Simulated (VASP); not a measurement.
Input:

```xyz
2
Lattice="1.7091 -2.9602 0.0000 1.7091 2.9602 0.0000 0.0000 0.0000 5.5498" Properties=species:S:1:pos:R:3 pbc="T T T"
Tl     1.7091     0.9867     1.3874
Tl     1.7091    -0.9867     4.1623
```

These are LDA (Ceperley-Alder, Perdew-Zunger), VASP's LDA PAW potentials (set 64) (plane waves; VASP 6.6.1) values and carry that method's errors. Run with 520 eV cut-off, 12×12×7 Γ-centred mesh, first-order Methfessel-Paxton smearing of 0.10 eV, potentials Tl_d.

### Question
The ions and cell shape at fixed volume are relaxed. Which structure does the run end with?

### Answer

```xyz
2
Lattice="1.7451 -3.0227 0.0000 1.7451 3.0227 0.0000 0.0000 0.0000 5.3229" Properties=species:S:1:pos:R:3 pbc="T T T"
Tl     1.7451     1.0076     1.3307
Tl     1.7451    -1.0076     3.9921
```
Space group P6_3/mmc (194), at a tolerance of 0.03 Å.

### Question
How much energy does the relaxation gain?

### Answer
The energy (σ→0) changes by -6.5 meV/atom, in 6 ionic steps.

```
step  E(σ→0) (eV)  max force (eV/Å)  pressure (GPa)  volume (Å³)
----  -----------  ----------------  --------------  -----------
1         -5.8530             0.000           -1.14        56.16
2         -5.8566             0.000           -1.14        56.16
3         -5.8648             0.000           -1.03        56.16
4         -5.8513             0.000           -0.60        56.16
5         -5.8659             0.000           -0.95        56.16
6         -5.8661             0.000           -0.91        56.16
```

The compound is Tl in the hcp structure. This cell is one point of a volume scan, at 1.03 of the reference volume. Symmetry was kept, so distortions that lower it aren't found.
